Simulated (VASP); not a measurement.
# Mn₃PtN (space group Pm-3m): computed properties

These are PBEsol GGA, VASP's PBE PAW potentials (set 64) (plane waves; VASP) values and carry that method's errors.

space group: Pm-3m (221)
cell: a = b = c = 3.7321 Å, α = β = γ = 90.00°
volume per atom: 10.40 Å³/atom
band gap (over mesh and band path): none (metal, semimetal or under 0.01 eV)
cell moment: -0.08 μB
band gap with spin-orbit coupling: none (metallic)
density: 11.94 g/cm³

```xyz
5
Lattice="3.7321 0.0000 0.0000 0.0000 3.7321 0.0000 0.0000 0.0000 3.7321" Properties=species:S:1:pos:R:3 pbc="T T T"
Mn     0.0000     1.8660     1.8660
Mn     1.8660     0.0000     1.8660
Mn     1.8660     1.8660     0.0000
Pt     0.0000     0.0000     0.0000
N      1.8660     1.8660     1.8660
```

Unless said otherwise, spin-orbit coupling is left out, though it shifts the bands of the heavy elements here.

The structure comes from a computed database's Mn3PtN entry (Pm-3m); how it stands against other phases isn't given here. It was relaxed first, which changed the volume by -17 %. Symmetry was kept, so distortions that lower it aren't found.
